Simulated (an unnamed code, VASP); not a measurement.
# GeS2 (1T-GeS2 bilayer, AB) in two plane-wave programs

One calculation is typed for both programs; each brings its own data sets. How far apart do they land? Of the first pair: The structure shown is the start of the unnamed-code relaxation below; VASP solves that cell, so the two are compared at the walk's first step.

Main program and level: unnamed code; plane waves, with VASP 6.6.1 beside it; PBE with D3(BJ).

### 1. Starting point

The cell holds 6 atoms: 4 S and 2 Ge. Its edges and angles: a = 3.450 Å, b = 3.450 Å, c = 44.178 Å, α = 90.0°, β = 90.0°, γ = 120.0°. Vacuum lies along c.

### 2. The unnamed code: relaxation, PBE with D3(BJ)

The unnamed code runs on its default PAW (the set named soft_2) files.

The two programs are compared at the cell with which this relaxation starts, whose forces are those of its first step.

Input file input.yaml:

```yaml
crystal:
  lattice:
    - [3.45, 0.0, 0.0]
    - [-1.725, 2.9877876431, 0.0]
    - [0.0, 0.0, 44.1777087641]
  atoms:
    - { symbol: S, position: [0.6666666667, 0.3333333333, 0.4255539847] }
    - { symbol: Ge, position: [0.0, 0.0, 0.4458001047] }
    - { symbol: S, position: [0.3333333333, 0.6666666667, 0.4660462246] }
    - { symbol: S, position: [0.0, 0.0, 0.5339537754] }
    - { symbol: Ge, position: [0.3333333333, 0.6666666667, 0.5541998953] }
    - { symbol: S, position: [0.6666666667, 0.3333333333, 0.5744460153] }
  periodic: [true, true, false]
kpoints:
  mp_grid: { grid: [12, 12, 1] }
hamiltonian:
  xc: pbe
  dispersion: d3bj
scf:
  occupations: { method: fermi_dirac, width: 0.05 }
  convergence: { dr2_threshold: 1.0e-09 }
relax:
  f_tol: 0.004
  max_steps: 90
  cell: {}
output:
  write_potential: true
  write_density: true
  volumetric_format: npy
```

Started as:

```
> dft run input.yaml --threads 4 --pin off --max-ram 6144MiB --backend cpu --events-out ev --progress --plain --runs-dir out
```

Numbers of over 12 decimals in the logs are rounded to 6 here.

The program printed:

```text
Warning: relax.cell: scf.convergence.dr2_threshold = 1e-9 eV is looser than the 2.183243817e-10 eV advised for a relaxation that steers and ends on the stress (1e-10 eV for each atom of the cell: 6, times the square of relax.cell.stress_2d_tol = 0.05 N/m over 16.6 Å (the atoms' height at the walk's start and 5 Å past either face), 3.016e-2 GPa, over a crystal's default 0.05). What an SCF threshold leaves in a stress goes as its square root, and in the free energy as the threshold itself, and one threshold admits the most on a small cell: [figures from the program's tests cut] Set scf.convergence.dr2_threshold to 2.183243817e-10 eV or tighter. [rest of the remark cut]
Engine: dft, x86_64-unknown-linux-gnu
Pseudopotentials: kind: paw
Pseudopotential: S, paw, valence charge 6, recommended cutoff 420 eV (normal), S.paw
Pseudopotential: Ge, paw, valence charge 14, recommended cutoff 420 eV (normal), Ge.paw
Functional definition: PBE
  parameter kappa = 0.804
  parameter beta = 0.066725
  exchange = pbe_x(kappa = kappa, mu = beta*pi^2/3)
  correlation = pbe_c(beta = beta)
Crystal: 6 atoms, lattice volume = 455.378 Å³
Basis set: ecut = 420 eV, 8847 PW (Γ), exchange–correlation on 48×48×600 points (8 copies of the dense FFT grid, shifted against one another)
Bands: 32, of which v1, the nominal top of the filled ones, is band 26 counted from 1 (25 counted from 0)
Symmetry: 12 space group operations
Space group: P-3m1 (ITA 164), of the structure as read, at distance tolerance 7.7e-5 Å
k-points: 19 of 144
Non-local potential: S, projectors of the file, l = 0: 2, l = 1: 2, l = 2: 2
Non-local potential: Ge, projectors of the file, l = 0: 2, l = 1: 2, l = 2: 3, l = 3: 1
PAW form: soft (Blöchl's): semilocal exchange-correlation on the pseudo side does not see the compensation charge
PAW one-centre angular grid: S, 110 points (default); XC on 64 Gauss nodes
PAW one-centre angular grid: Ge, 590 points (default); XC on 64 Gauss nodes
Initial density: superposition of atomic densities (neutral atoms: chi_scale 0, normalization atom), corrected by the library's trained network
Initial wavefunctions: pseudopotential atomic-orbital guess
Functional: x = pbe(κ = 0.804, μ = 0.219515), c = pbe(β = 0.066725)
SCF iter   1: F=—  HF=-12194.658857 eV  |F-HF|=—  |Δ(HF+E_count)|=         —  Δρ=2.59e-3  dr2=5.55e-2  ethr=1.77e-3  ⟨swp⟩=15.2  Hψ=4954  notcnv=0
preconditioner: auto → Resta (q_TF=auto, 1.900 Å⁻¹)  ε∞=1.5  [insulator: Δε(μ)=0.956 eV  Ē_g=18.052 eV  σ=0.050 eV  W_gap=1.00  n_scr=26 (ndim 8)  ℏωp=12.5 eV  f_vac=0.764  D(μ)=0.00/eV (n_scr^D=0)  ε∞_Penn≈1.5  vacuum switching on, ρ_ref=2.4e-2 e/Å³]
SCF iter   2: F=—  HF=-12194.653135 eV  |F-HF|=—  |Δ(HF+E_count)|=   5.72e-3  Δρ=1.53e-3  dr2=6.23e-2  ethr=1.07e-4  ⟨swp⟩=4.8  Hψ=1718  notcnv=0  defer=21
SCF iter   3: F=—  HF=-12194.644885 eV  |F-HF|=—  |Δ(HF+E_count)|=   8.25e-3  Δρ=7.42e-4  dr2=6.20e-3  ethr=1.07e-4  ⟨swp⟩=4.1  Hψ=1041  notcnv=0  defer=21
SCF iter   4: F=—  HF=-12194.645112 eV  |F-HF|=—  |Δ(HF+E_count)|=   2.27e-4  Δρ=2.63e-4  dr2=3.16e-4  ethr=1.19e-5  ⟨swp⟩=3.0  Hψ=1060  notcnv=0  defer=21
SCF iter   5: F=—  HF=-12194.645467 eV  |F-HF|=—  |Δ(HF+E_count)|=   3.55e-4  Δρ=6.61e-5  dr2=1.17e-5  ethr=6.07e-7  ⟨swp⟩=3.6  Hψ=1418  notcnv=0  defer=21
SCF iter   6: F=—  HF=-12194.645354 eV  |F-HF|=—  |Δ(HF+E_count)|=   1.12e-4  Δρ=3.12e-5  dr2=3.02e-6  ethr=2.26e-8  ⟨swp⟩=2.9  Hψ=1299  notcnv=0  defer=21
SCF iter   7: F=—  HF=-12194.645233 eV  |F-HF|=—  |Δ(HF+E_count)|=   1.21e-4  Δρ=4.62e-6  dr2=7.53e-8  ethr=5.81e-9  ⟨swp⟩=2.8  Hψ=1323  notcnv=0  defer=21
SCF iter   8: F=—  HF=-12194.645233 eV  |F-HF|=—  |Δ(HF+E_count)|=   3.09e-8  Δρ=1.03e-6  dr2=4.69e-9  ethr=1.45e-10  ⟨swp⟩=3.5  Hψ=1528  notcnv=0  defer=21
SCF iter   9: F=—  HF=-12194.645233 eV  |F-HF|=—  |Δ(HF+E_count)|=   2.35e-8  Δρ=4.71e-7  dr2=1.27e-9  ethr=1.92e-12  ⟨swp⟩=13.6  Hψ=5425  notcnv=0
SCF iter  10: F=-12194.645233 eV  HF=-12194.645233 eV  |F-HF|=7.46e-11  |Δ(HF+E_count)|=  8.40e-10  Δρ=6.90e-8  dr2=2.21e-11  ethr=1.92e-12  ⟨swp⟩=11.0  Hψ=4427  notcnv=0
SCF 1 converged in 10 iterations: F = -12194.645233 eV  dr2 = 2.21e-11
  greatest PAW one-centre occupation: 0.999 electrons in one spin orbital (limit 2), on the Ge atom at site 4 (counted from 0), in its partial waves of l = 2
[...]
SCF iter   6: F=—  HF=-12200.994033 eV  |F-HF|=—  |Δ(HF+E_count)|=   2.07e-4  Δρ=2.19e-5  dr2=8.15e-6  ethr=8.03e-8  ⟨swp⟩=3.6  Hψ=1316  notcnv=0
SCF iter   7: F=—  HF=-12200.994035 eV  |F-HF|=—  |Δ(HF+E_count)|=   1.96e-6  Δρ=7.71e-6  dr2=5.52e-7  ethr=1.57e-8  ⟨swp⟩=3.2  Hψ=1155  notcnv=0
SCF iter   8: F=—  HF=-12200.993927 eV  |F-HF|=—  |Δ(HF+E_count)|=   1.08e-4  Δρ=1.63e-6  dr2=1.04e-8  ethr=1.06e-9  ⟨swp⟩=3.2  Hψ=1130  notcnv=0
SCF iter   9: F=—  HF=-12200.993927 eV  |F-HF|=—  |Δ(HF+E_count)|=   9.57e-9  Δρ=8.35e-7  dr2=2.85e-9  ethr=1.99e-11  ⟨swp⟩=2.8  Hψ=1248  notcnv=0
SCF iter  10: F=-12200.993927 eV  HF=-12200.993927 eV  |F-HF|=1.75e-10  |Δ(HF+E_count)|=  4.00e-10  Δρ=1.63e-7  dr2=1.47e-10  ethr=1.92e-12  ⟨swp⟩=11.0  Hψ=4693  notcnv=0
SCF 7 converged in 10 iterations: F = -12200.993927 eV  dr2 = 1.47e-10
relax step   7: F+E_penalty+E_count = -12200.99392730 eV  Δ(F+E_penalty+E_count) = -5.112e-3 eV  max|allowed force component| = 1.504e-2 eV/Å  Δτ_max = 0.0905 Å  P = -0.042 N/m  Ω = 445.961 Å³  energy of the carried Pulay correction = +4.575e-4 eV  fix = [c, alpha, beta]  reactions: c -0.000 N/m  (10 SCF iters, accepted)
[...]
relax step   8: F+E_penalty+E_count = -12200.99396724 eV  Δ(F+E_penalty+E_count) = -3.994e-5 eV  max|allowed force component| = 1.767e-3 eV/Å  Δτ_max = 0.0042 Å  P = +0.003 N/m  Ω = 445.773 Å³  energy of the carried Pulay correction = +4.667e-4 eV  fix = [c, alpha, beta]  reactions: c +0.000 N/m  (8 SCF iters, accepted)
[...]
relax step   9: F+E_penalty+E_count = -12200.99367582 eV  Δ(F+E_penalty+E_count) = +2.914e-4 eV  max|allowed force component| = 1.742e-3 eV/Å  Δτ_max = 0.0000 Å  P = -0.009 N/m  Ω = 445.773 Å³  fix = [c, alpha, beta]  reactions: c -0.000 N/m  stress off target by 8.92e-3 N/m on what of the cell is left free  SCF on the basis re-selected at this cell (its energy is not comparable with the rows above)  (5 SCF iters)
basis re-selected at this cell: Δ(F+E_penalty+E_count) = +2.914e-4 eV, ΔP = -0.012 N/m vs the last step (what re-selecting the basis moved, of the pressure what is left beyond the Pulay correction that the steps carried, after the strain that the cell walked since its last selection, with what the two solves' SCF thresholds leave and, on support functions, any second-order correction that the steps lacked; it is no m [...]
SCF converged after 5 iterations
Free energy (F): -12200.993676 eV
Harris-Foulkes:  -12200.993676 eV  (|F-HF|=6.49e-10)
Internal energy: -12200.993378 eV  (E = F + TS)
E sigma→0 (E₀):  -12200.993527 eV
Entropy (-TS):   -0.000298 eV (-0.050 meV/atom)
Fermi energy:    -6.079284 eV
--- Per-component energies (eV) ---
  E_band       = -994.652439
  E_kinetic    = 649.952273
  E_local      = -186254.225632  (includes V_loc(G=0)·N_el)
  E_nonlocal   = 957.198889
  E_hartree    = 92392.569107
  E_xc         = -538.062895
  E_vxc        = -477.344113  (∫ρ·V_xc dr)
  E_paw        = -6446.890209  (= ΣΔE_a)
  E_vpaw       = -655.370346  (= ΣTr[D̂ρ^β])
  E_aug_tail   = 0.000703  (compensation charges beyond the density's cutoff)
  E_ewald      = 87040.100243
  E_disp       = -1.635857  (pairwise vdW)
  E_smearing   = -0.000298  (= −TS)
  E_closure    = 0.000000  (closes the sum)
  Σ components = -12200.993676   (vs F -12200.993676, Δ=0.00e0)
--- Forces (eV/Å), atoms counted from 1 ---
  atom   1  S      0.00000000    -0.00000000     0.00174157
  atom   2  Ge     0.00000000     0.00000000     0.00019108
  atom   3  S     -0.00000000     0.00000000    -0.00119528
  atom   4  S      0.00000000    -0.00000000     0.00119528
  atom   5  Ge     0.00000000    -0.00000000    -0.00019108
  atom   6  S     -0.00000000     0.00000000    -0.00174157
  max |Σ_I F_I| component: 1.16e-18 eV/Å
--- 2D stress c σ (N/m, compression-positive) ---
       -0.008915      -0.000000       0.000000
       -0.000000      -0.008915       0.000000
        0.000000       0.000000      -0.000000
  P = ½ c Tr σ = -0.0089 N/m
--- Band table (eV; the first three rows and the last of 19) ---
  k-point 0: bands = [... 22 lower, -6.6103, -6.6103, -6.5730, -6.5730, -4.1918, -3.6886, -2.3338, -2.2826, ... 2 higher]
  k-point 1: bands = [... 22 lower, -6.9593, -6.8651, -6.4667, -6.4156, -3.7665, -3.4655, -1.9617, -1.8674, ... 2 higher]
  k-point 2: bands = [... 22 lower, -7.7543, -7.0166, -6.4491, -6.3762, -3.7038, -3.6571, -1.7191, -1.3958, ... 2 higher]
  k-point 18: bands = [... 22 lower, -7.5222, -7.4655, -7.4655, -7.3240, -4.2650, -4.2650, -0.8432, -0.3615, ... 2 higher]
  the weakly bound empty levels are not read free of the cell's end (no_gap_told)
--- Relaxed structure (8 steps of the walk, 8 accepted, 1 SCFs on fresh bases) ---
  F+E_penalty+E_count = -12200.99367582 eV   max|allowed force component| = 1.742e-3 eV/Å   (the final SCF, on the basis selected at the relaxed cell)
  cell:  # Å, volume = 445.7734 Å³
    - [3.413423, 0.0, 0]
    - [-1.706712, 2.956111, 0]
    - [0, 0, 44.1777087641]
  atoms:
    - { symbol: S, position: [0.666667, 0.333333, 0.401394] }
    - { symbol: Ge, position: [0, 0, 0.433022] }
    - { symbol: S, position: [0.333333, 0.666667, 0.464605] }
    - { symbol: S, position: [0, 0, 0.535395] }
    - { symbol: Ge, position: [0.333333, 0.666667, 0.566978] }
    - { symbol: S, position: [0.666667, 0.333333, 0.598606] }
```

It took 45 s on 4 threads of Intel Xeon Platinum 8488C (Sapphire Rapids), shared host; peak memory 1 GiB.

### 3. VASP: single point, PBE with D3(BJ), start cell, pair 1

The same cell, functional, mesh and smearing now go to VASP, with its own data sets.

Lines of VASP's logs that name or quote its potential files are left out.

Input file INCAR:

```
SYSTEM = GeS2
PREC = Accurate
ENCUT = 410
EDIFF = 1E-06
NELM = 120
ISMEAR = -1
SIGMA = 0.05
LREAL = .FALSE.
ALGO = Normal
GGA = PE
IVDW = 12
NBANDS = 32
LORBIT = 11
LWAVE = .FALSE.
LCHARG = .FALSE.
ISIF = 2
LDIPOL = .TRUE.
IDIPOL = 3
DIPOL = 0.5 0.5 0.5
LVHAR = .TRUE.
LASPH = .TRUE.
GGA_COMPAT = .FALSE.
EFERMI = MIDGAP
NELMDL = -8
KPAR = 2
```

Input file POSCAR:

```
GeS2
1.0
    3.4500000000      0.0000000000      0.0000000000
   -1.7250000000      2.9877880000      0.0000000000
    0.0000000000      0.0000000000     44.1777090000
S Ge
4 2
Direct
    0.6666666109      0.3333332218      0.4255539824
    0.3333332218      0.6666664435      0.4660462135
    0.0000000000      0.0000000000      0.5339537639
    0.6666666109      0.3333332218      0.5744460176
    0.0000000000      0.0000000000      0.4458000980
    0.3333332218      0.6666664435      0.5541999020
```

Input file KPOINTS:

```
Automatic mesh
0
Gamma
12 12 1
0 0 0
```

PAW data sets: S and Ge_d (PBE family, release 64).

Started as:

```
> mpirun -np 2 vasp_std
```

The program printed:

```text
[banner, memory and clock lines left out]
running    2 mpi-ranks, on    1 nodes
 distrk:  each k-point on    1 cores,    2 groups
 distr:  one band on    1 cores,    1 groups

 POSCAR found type information on POSCAR S Ge
 POSCAR found :  2 types and       6 ions
 LDA part: xc-table for (Slater+PW92), standard interpolation
 POSCAR, INCAR and KPOINTS ok, starting setup
 FFT: planning ... GRIDC
 FFT: planning ... GRID_SOFT
 FFT: planning ... GRID
 WAVECAR not read
 entering main loop
       N       E                     dE             d eps       ncg     rms          rms(c)
DAV:   1     0.464572102716E+03    0.46457E+03   -0.21291E+04  1400   0.151E+03
DAV:   2     0.519598912642E+02   -0.41261E+03   -0.40500E+03  1680   0.338E+02
DAV:   3    -0.181990025384E+02   -0.70159E+02   -0.69095E+02  1736   0.152E+02
DAV:   4    -0.210997639722E+02   -0.29008E+01   -0.28762E+01  1560   0.403E+01
DAV:   5    -0.212130883189E+02   -0.11332E+00   -0.11317E+00  1888   0.668E+00
DAV:   6    -0.212156405416E+02   -0.25522E-02   -0.25512E-02  1856   0.866E-01
DAV:   7    -0.212157182441E+02   -0.77702E-04   -0.77697E-04  1904   0.151E-01
DAV:   8    -0.212157215928E+02   -0.33487E-05   -0.33485E-05  1856   0.300E-02    0.234E+01
DAV:   9    -0.202462873042E+02    0.96943E+00   -0.17285E+00  1728   0.121E+01    0.148E+01
DAV:  10    -0.201264004757E+02    0.11989E+00   -0.15456E+00  1888   0.676E+00    0.159E+00
DAV:  11    -0.200766123026E+02    0.49788E-01   -0.34667E-01  1584   0.530E+00    0.100E+00
DAV:  12    -0.200779398955E+02   -0.13276E-02   -0.13945E-02  1648   0.763E-01    0.724E-01
DAV:  13    -0.200780837345E+02   -0.14384E-03   -0.23687E-03  1664   0.936E-01    0.566E-01
DAV:  14    -0.200776714625E+02    0.41227E-03   -0.10491E-03  1584   0.218E-01    0.252E-01
[...]
DAV:  21    -0.200778778293E+02   -0.17036E-04   -0.48192E-07  1056   0.692E-03    0.136E-02
DAV:  22    -0.200779146546E+02   -0.36825E-04   -0.39446E-06  1184   0.105E-02    0.124E-03
DAV:  23    -0.200779173141E+02   -0.26596E-05   -0.15358E-07  1064   0.382E-03    0.126E-03
DAV:  24    -0.200779270485E+02   -0.97343E-05   -0.29701E-07  1000   0.522E-03    0.172E-03
DAV:  25    -0.200779291123E+02   -0.20639E-05   -0.13074E-07  1056   0.220E-03    0.223E-03
DAV:  26    -0.200779308507E+02   -0.17383E-05   -0.34183E-08  1008   0.146E-03    0.144E-03
DAV:  27    -0.200779326864E+02   -0.18357E-05   -0.48442E-08  1008   0.200E-03    0.335E-04
DAV:  28    -0.200779331520E+02   -0.46560E-06   -0.16788E-08  1008   0.889E-04
   1 F= -.21934978E+02 E0= -.21934976E+02  d E =-.289190E-05
```

[end of part 1 of 2]

[Lines on the potential files, build, host, timing and source positions are cut from VASP's logs without a mark.]

[Logs are printed without paths, hosts, clocks, repeated set-up lines and the standing remarks that a program may print on its own settings, such as how far it seeks lower states.]

[Hosts, paths, dates, database ids (printed as entryN), source tags and the programs' standing remarks are cut or masked in the printed files.]

[VASP runs that did not converge can be left out without a line of their own.]
